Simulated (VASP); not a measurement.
Computed with PBE GGA, VASP's PBE PAW potentials (set 64) (plane waves; VASP).

VASP input:

### POSCAR
```
BAs
1.0
  0.0000000000   2.2392167525   2.2392167525
  2.2392167525   0.0000000000   2.2392167525
  2.2392167525   2.2392167525   0.0000000000
B As
1 1
Cart
  0.0000000000   2.2392167525   2.2392167525
  1.1196083762   1.1196083762   1.1196083762
```

INCAR:
```
SYSTEM=BAs
PREC=Accurate; ENCUT=620; LREAL=F
LASPH=T
EDIFF=1E-6; NELM=100; ALGO=Normal
LMAXMIX=4
ISMEAR=0; SIGMA=0.05
GGA=PE
IBRION=2; NSW=40; ISIF=3
EDIFFG=-0.02; PSTRESS=450
LWAVE=F; LCHARG=F
```

KPOINTS:
```
Automatic mesh
0
Gamma
10 10 10
0 0 0
```

POTCAR, in this order: B As (PBE.64 set). Program: vasp_std.

Task: Estimate the energy per atom (σ→0), without the PV term.

Result: 
```json
{
 "energy per atom (σ→0)": "-519.8 kJ/mol-atom"
}
```

OSZICAR:
```
...
DAV:   7    -0.107833890835E+02    0.12147E+00   -0.42601E-01  1056   0.395E+00    0.113E+00
DAV:   8    -0.107739713299E+02    0.94178E-02   -0.23610E-02   784   0.116E+00    0.159E-01
DAV:   9    -0.107743269995E+02   -0.35567E-03   -0.53610E-04  1000   0.210E-01    0.970E-02
DAV:  10    -0.107744837597E+02   -0.15676E-03   -0.25599E-04   912   0.124E-01    0.226E-02
DAV:  11    -0.107744858057E+02   -0.20460E-05   -0.80976E-06  1040   0.230E-02    0.193E-02
DAV:  12    -0.107744847990E+02    0.10068E-05   -0.18625E-06   776   0.100E-02    0.338E-03
DAV:  13    -0.107744847726E+02    0.26352E-07   -0.71480E-08   376   0.209E-03
   1 F= -.44675211E+01 E0= -.44675211E+01  d E =-.446752E+01
```

The compound is BAs in the zinc blende structure. It was relaxed first under an external pressure of 45 GPa. With PSTRESS set, F and E0 in the last line of the OSZICAR include the PV term (they are enthalpies per cell), while the energies in the DAV lines don't.
